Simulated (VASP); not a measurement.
A convergence study with VASP on ZnS (zinc blende): one setting is varied, all else stays as given below, so the limit is that of these other settings. ε∞ is the independent-particle value.

```
ZnS
1.0
    0.00000     2.70500     2.70500
    2.70500     0.00000     2.70500
    2.70500     2.70500     0.00000
Zn S
1 1
Direct
  0.00000   0.00000   0.00000
  0.25000   0.25000   0.25000
```

All values below come from PBE GGA, VASP's PBE PAW potentials (set 64) (plane waves; VASP). The tightest run used: 550 eV cut-off, 7×7×7 Γ-centred mesh, Gaussian smearing of 0.050 eV, potentials Zn S.

```json
[
 {"setting": "NBANDS = 10", "mean ε∞": "4.36", "bands": "10"},
 {"setting": "NBANDS = 11", "mean ε∞": "5.42", "bands": "11"},
 {"setting": "NBANDS = 13", "mean ε∞": "6.18", "bands": "13"}
]
```

Task: These are the cheaper rows. Estimate the results at NBANDS = 137, and how far the last row shown lies from them.

Result: 
| quantity | tightest run | last row shown is off by |
|---|---|---|
| mean ε∞ | 6.48 | -0.30 |

The compound is ZnS in the zinc blende structure. The cell was not relaxed at this level.
